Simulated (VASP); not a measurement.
# ScTa (P4/mmm) in VASP: single point with r2SCAN

Aim: the single point of ScTa with r2SCAN.

Program: VASP 6.6.1. These are calculated values, not measurements. Logs are shortened: lines on timing, memory, paths and dates and some standing lists are left out, and cuts for length are marked.

**1. The cell of the first run**

The structure is tetragonal, space group P4/mmm (No. 123). The conventional cell has a = 3.065 Å, b = 3.065 Å, c = 4.334 Å, α = 90.00°, β = 90.00°, γ = 90.00°. Within 4.0 Å of Ta (site symmetry 4/mmm) lie 4 Ta at 3.06 Å and 8 Sc at 3.06 Å. Sc (site symmetry 4/mmm) has 8 Ta at 3.06 Å and 4 Sc at 3.06 Å within 4.0 Å.

**2. Single point, r2SCAN**

The input, POSCAR:

```
ScTa
1.0
    4.3344882241      0.0000000000      0.0000000000
    0.0000000000      4.3344882241      0.0000000000
    0.0000000000      0.0000000000      4.3344882241
Ta Sc
2 2
Direct
    0.0000000000      0.0000000000      0.0000000000
    0.0000000000      0.5000000000      0.5000000000
    0.5000000000      0.0000000000      0.5000000000
    0.5000000000      0.5000000000      0.0000000000
```

The input, INCAR.step1:

```
ALGO     = Normal         # electronic algorithm
EDIFF    = 1E-4           # SCF threshold, eV
ENCUT    = 520            # plane-wave cutoff, eV
GGA      = PE             # functional
ISMEAR   = -1             # smearing method
LASPH    = T              # aspherical terms in the spheres
LCHARG   = F              # write CHGCAR
LREAL    = F              # projectors in reciprocal space
LWAVE    = T              # write WAVECAR
NBANDS   = 30             # bands
NELM     = 60             # most SCF steps
PREC     = Accurate       # precision mode
SIGMA    = 0.1            # smearing width, eV
```

The input, INCAR.step2:

```
ALGO     = Normal         # electronic algorithm
EDIFF    = 1E-6           # SCF threshold, eV
ENCUT    = 520            # plane-wave cutoff, eV
ISIF     = 2              # what is computed and relaxed
ISMEAR   = -1             # smearing method
ISTART   = 1            
LASPH    = T              # aspherical terms in the spheres
LCHARG   = F              # write CHGCAR
LMIXTAU  = T            
LREAL    = F              # projectors in reciprocal space
LWAVE    = F              # write WAVECAR
METAGGA  = R2SCAN         # meta-GGA
NBANDS   = 30             # bands
NELM     = 60             # most SCF steps
PREC     = Accurate       # precision mode
SIGMA    = 0.1            # smearing width, eV
```

The input, KPOINTS:

```
k-points
0
Gamma
  6 6 6
```

Potentials or basis: VASP PAW PBE potentials, release 64 (Ta_pv, Sc_sv).

Started as:

```bash
$ cat potpaw_PBE.64/Ta_pv/POTCAR potpaw_PBE.64/Sc_sv/POTCAR > POTCAR
$ cp INCAR.step1 INCAR
$ mpirun -np 1 vasp_std > vasp.out
$ cp INCAR.step2 INCAR
$ mpirun -np 1 vasp_std > vasp.out
```

OUTCAR:

```text
EDIFF = 1E-6
   ENCUT = 520
   ISIF = 2
   ISMEAR = -1
   ISTART = 1
   LASPH = T
   LREAL = F
   METAGGA = R2SCAN
   NELM = 60
   PREC = Accurate

 ion  position               nearest neighbor table
   1  0.000  0.000  0.000-   2 3.06   3 3.06   4 3.06   2 3.06   3 3.06   2 3.06   4 3.06   2 3.06
                             3 3.06   4 3.06   3 3.06   4 3.06
   2  0.000  0.500  0.500-   1 3.06   3 3.06   4 3.06   1 3.06   4 3.06   1 3.06   3 3.06   1 3.06
                             3 3.06   4 3.06   4 3.06   3 3.06
   3  0.500  0.000  0.500-   1 3.06   2 3.06   4 3.06   1 3.06   4 3.06   2 3.06   4 3.06   4 3.06
                             1 3.06   2 3.06   1 3.06   2 3.06
   4  0.500  0.500  0.000-   1 3.06   2 3.06   3 3.06   2 3.06   3 3.06   1 3.06   3 3.06   3 3.06
                             1 3.06   2 3.06   2 3.06   1 3.06

  LATTYP: Found a simple cubic cell.
 ALAT       =     4.3344882241

  Lattice vectors:

 A1 = (   4.3344882241,   0.0000000000,   0.0000000000)
 A2 = (   0.0000000000,   4.3344882241,   0.0000000000)
 A3 = (   0.0000000000,   0.0000000000,   4.3344882241)

Analysis of symmetry for initial positions (statically):
=====================================================================
 Subroutine PRICEL returns following result:

  LATTYP: Found a simple tetragonal cell.
 ALAT       =     3.0649460162
 C/A-ratio  =     1.4142135624

  Lattice vectors:

 A1 = (   0.0000000000,   2.1672441121,  -2.1672441120)
 A2 = (   0.0000000000,   2.1672441121,   2.1672441121)
 A3 = (   4.3344882241,   0.0000000000,   0.0000000000)

   2 primitive cells build up your supercell.

 Routine SETGRP: Setting up the symmetry group for a
 simple cubic supercell.

 Subroutine GETGRP returns: Found 16 space group operations
 (whereof 16 operations were pure point group operations)
 out of a pool of 48 trial point group operations.

The static configuration has the point symmetry D_4h.

Analysis of symmetry for dynamics (positions and initial velocities):
=====================================================================
 Subroutine PRICEL returns following result:

  LATTYP: Found a simple tetragonal cell.
 ALAT       =     3.0649460162
 C/A-ratio  =     1.4142135624

  Lattice vectors:

 A1 = (   0.0000000000,   2.1672441121,  -2.1672441120)
 A2 = (   0.0000000000,   2.1672441121,   2.1672441121)
 A3 = (   4.3344882241,   0.0000000000,   0.0000000000)

   2 primitive cells build up your supercell.

 Routine SETGRP: Setting up the symmetry group for a
 simple cubic supercell.

 Subroutine GETGRP returns: Found 16 space group operations
 (whereof 16 operations were pure point group operations)
 out of a pool of 48 trial point group operations.

The dynamic configuration has the point symmetry D_4h.

 Subroutine INISYM returns: Found 16 space group operations
 (whereof 16 operations are pure point group operations),
 and found     2 'primitive' translations

----------------------------------------------------------------------------------------

                                     Primitive cell

  volume of cell :      40.7177

  direct lattice vectors                    reciprocal lattice vectors
     0.000000000  2.167244112 -2.167244112     0.000000000  0.230707744 -0.230707744
     0.000000000  2.167244112  2.167244112     0.000000000  0.230707744  0.230707744
     4.334488224  0.000000000  0.000000000     0.230707744  0.000000000  0.000000000

  length of vectors
     3.064946016  3.064946016  4.334488224     0.326270021  0.326270021  0.230707744

  position of ions in fractional coordinates (direct lattice)
     0.000000000  0.000000000  0.000000000
     0.500000000  0.500000000  0.500000000

  ion indices of the primitive-cell ions
   primitive index   ion index
                 1           1
                 2           3

----------------------------------------------------------------------------------------

 KPOINTS: k-points

Automatic generation of k-mesh.
 Grid dimensions read from file:
 generate k-points for:    6    6    6

 Generating k-lattice:

  Cartesian coordinates                     Fractional coordinates (reciprocal lattice)
     0.038451291  0.000000000  0.000000000     0.166666667  0.000000000  0.000000000
     0.000000000  0.038451291  0.000000000     0.000000000  0.166666667  0.000000000
     0.000000000  0.000000000  0.038451291     0.000000000  0.000000000  0.166666667

  Length of vectors
     0.038451291  0.038451291  0.038451291

  Shift w.r.t. Gamma in fractional coordinates (k-lattice)
     0.000000000  0.000000000  0.000000000

 Subroutine IBZKPT returns following result:
 ===========================================

 Found     40 irreducible k-points:

 Following reciprocal coordinates:
            Coordinates               Weight
  0.000000  0.000000  0.000000      1.000000
  0.166667  0.000000  0.000000      2.000000
  0.000000  0.166667  0.000000      4.000000
  0.333333  0.000000  0.000000      2.000000
  0.000000  0.333333  0.000000      4.000000
  0.500000  0.000000  0.000000      1.000000
[... 16 lines left out ...]
  0.166667  0.166667  0.166667      8.000000
  0.333333  0.166667  0.166667      8.000000
 [... further k-points ...]
   k-points           NKPTS =     40   k-points in BZ     NKDIM =     40   number of bands    NBANDS=     30
   number of dos      NEDOS =    301   number of ions     NIONS =      4
   total plane-waves  NPLWV =  32768
   dimension x,y,z NGX =    32 NGY =   32 NGZ =   32
   dimension x,y,z NGXF=    64 NGYF=   64 NGZF=   64
   ions per type =               2   2
   NGX,Y,Z   is equivalent  to a cutoff of  12.27, 12.27, 12.27 a.u.
   NGXF,Y,Z  is equivalent  to a cutoff of  24.55, 24.55, 24.55 a.u.
 SYSTEM =  unknown system
   PREC   = accura    normal or accurate (medium, high low for compatibility)
   ISTART =      1    job   : 0-new  1-cont  2-samecut
   ICHARG =      0    charge: 1-file 2-atom 10-const
   ISPIN  =      1    spin polarized calculation?
   LNONCOLLINEAR =      F non collinear calculations
   LSORBIT =      F    spin-orbit coupling
   LASPH  =      T    aspherical Exc in radial PAW
   ENCUT  =  520.0 eV  38.22 Ry    6.18 a.u.   8.06  8.06  8.06*2*pi/ulx,y,z
   NELM   =     60;   NELMIN=  2; NELMDL=  0     # of ELM steps
   EDIFF  = 0.1E-05   stopping-criterion for ELM
   LREAL  =      F    real-space projection
   EDIFFG = 0.1E-04   stopping-criterion for IOM
   NSW    =      0    number of steps for IOM
   IBRION =     -1    ionic relax: 0-MD 1-quasi-New 2-CG
   NFREE  =      0    steps in history (QN), initial steepest desc. (CG)
   ISIF   =      2    stress and relaxation
   ISYM   =      2    0-nonsym 1-usesym 2-fastsym
   POTIM  = 0.5000    time-step for ionic-motion
   TEBEG  =    0.0;   TEEND  =   0.0 temperature during run
   PSTRESS=    0.0 pullay stress
   NELECT =      44.0000    total number of electrons
   NUPDOWN=      -1.0000    fix difference up-down
   EMIN   =  10.00;   EMAX   =-10.00  energy-range for DOS
   EFERMI =   0.00;   METHOD = LEGACY
   ISMEAR =    -1;   SIGMA  =   0.10  broadening in eV -4-tet -1-fermi 0-gaus
   EFERMI_NEDOS =   21; number of points for ismear=-14 and -15
   IALGO  =     38    algorithm
   IMIX   =      4    mixing-type and parameters
     AMIX     =   0.40;   BMIX     =  1.00
     AMIX_MAG =   1.60;   BMIX_MAG =  1.00
  volume/ion in A,a.u.               =      20.36       137.39
  Fermi-wavevector in a.u.,A,eV,Ry     =   1.333382  2.519726 24.189898  1.777907
  Thomas-Fermi vector in A             =   2.462245
   LORBIT       =      0    0 simple, 1 ext, 2 COOP (PROOUT), +10 PAW based schemes
   METAGGA = R2SCAN    functional components
   LHFCALC =     F    Hartree Fock is set to
   AEXX    =    0.0000 exact exchange contribution
   IVDW    =     0    specifies the selected vdW correction
   LEPSILON=     F    determine dielectric tensor
   LRPA    =     F    only Hartree local field effects (RPA)
 non-spin polarized calculation
  energy-cutoff  :      520.00
  volume of cell :       81.44
 maximum number of plane-waves:      2272
   NGX = 17   NGY = 17   NGZ = 17

 number of electron      44.0000003 magnetization

 Free energy of the ion-electron system (eV)
  ---------------------------------------------------
  ext. energy  EPLUGINS =         0.00000000
  ---------------------------------------------------
  free energy    TOTEN  =      -118.84252718 eV

  energy without entropy =     -118.68667886  energy(sigma->0) =     -118.76460302

 E-fermi :   4.8225     XC(G=0): -12.2735

 val. band max:        4.7965590383   @ k =   0.1667   0.3333   0.3333
 cond. band min:       4.8391123541   @ k =   0.5000   0.3333   0.1667
 fundamental gap:      0.0425533158
 Fermi energy:         4.8224642102

 k-point     1 :       0.0000    0.0000    0.0000
  band No.  band energies     occupation
      1     -46.2012      2.00000
      2     -46.1121      2.00000
      3     -30.7128      2.00000
      4     -30.7128      2.00000
      5     -30.6380      2.00000
      6     -30.5281      2.00000
[... 22 lines left out ...]
     29       8.6008      0.00000
     30      10.0563      0.00000

 k-point     2 :       0.1667    0.0000    0.0000
  band No.  band energies     occupation
      1     -46.2014      2.00000
      2     -46.1121      2.00000
      3     -30.7115      2.00000
      4     -30.7115      2.00000
      5     -30.6364      2.00000
      6     -30.5306      2.00000
[... 22 lines left out ...]
     29       8.6629      0.00000
     30       9.4993      0.00000

 k-point     3 :       0.0000    0.1667    0.0000
  band No.  band energies     occupation
      1     -46.1953      2.00000
      2     -46.1181      2.00000
      3     -30.6885      2.00000
      4     -30.6871      2.00000
      5     -30.6299      2.00000
      6     -30.5347      2.00000
[... 682 lines left out ...]
     29       8.4121      0.00000
     30       8.5822      0.00000

 k-point    24 :       0.3333    0.1667    0.1667
  band No.  band energies     occupation
      1     -46.1902      2.00000
      2     -46.1228      2.00000
      3     -30.7237      2.00000
      4     -30.6226      2.00000
      5     -30.6041      2.00000
      6     -30.5495      2.00000
[... 22 lines left out ...]
     29       7.8570      0.00000
     30       8.0827      0.00000

 [... further k-points ...]

------------------------ aborting loop because EDIFF is reached ----------------------------------------

  FORCE on cell =-STRESS in cart. coord.  units (eV):
  Direction    XX          YY          ZZ          XY          YZ          ZX
  --------------------------------------------------------------------------------------
  -------------------------------------------------------------------------------------
  Total        2.3161570     -0.8500551     -0.8500551      0.0000000      0.0000000     -0.0000000
  in kB       45.5685374    -16.7241550    -16.7241550      0.0000000      0.0000000     -0.0000000
  external PRESSURE =       4.0400758 kB  Pullay stress =       0.0000000 kB

 VOLUME and BASIS-vectors are now :
 -----------------------------------------------------------------------------
  energy-cutoff  :      520.00
  volume of cell :       81.44
      direct lattice vectors                 reciprocal lattice vectors
     4.334488224  0.000000000  0.000000000     0.230707744  0.000000000  0.000000000
     0.000000000  4.334488224  0.000000000     0.000000000  0.230707744  0.000000000
     0.000000000  0.000000000  4.334488224     0.000000000  0.000000000  0.230707744

 POSITION                                       TOTAL-FORCE (eV/Angst)
 -----------------------------------------------------------------------------------
      0.00000      0.00000      0.00000        -0.000000     -0.000000      0.000000
      0.00000      2.16724      2.16724        -0.000000      0.000000      0.000000
      2.16724      0.00000      2.16724         0.000000     -0.000000     -0.000000
      2.16724      2.16724      0.00000         0.000000     -0.000000      0.000000
 -----------------------------------------------------------------------------------
    total drift:                                0.000000     -0.000000     -0.000000

  FREE ENERGIE OF THE ION-ELECTRON SYSTEM (eV)
  ---------------------------------------------------
  free  energy   TOTEN  =      -118.8425271819 eV

  energy  without entropy=     -118.6866788581  energy(sigma->0) =     -118.76460302
```

Wall time 3.5 min (1 thread of Intel Xeon Platinum 8559C (Emerald Rapids), shared host); peak memory 0.24 GiB.

What came out:

```
Free energy            : -118.8425 eV
Pressure               : 0.4 GPa
Band gap on the k mesh : zero (bands 22 and 23 overlap by 1.84 eV)
```

Stress tensor (GPa, compression positive):
```
 4.56  0.00  0.00
 0.00 -1.67  0.00
 0.00  0.00 -1.67
```

Caveat: the stress differs along the axes, from -2 to 5 GPa; the PAW data sets were made with another functional, which shifts forces and pressure a little; spin-orbit coupling is left out, which moves the levels of the heavy elements.

The gap in the log of VASP goes by the Fermi energy; the results here count the filled bands.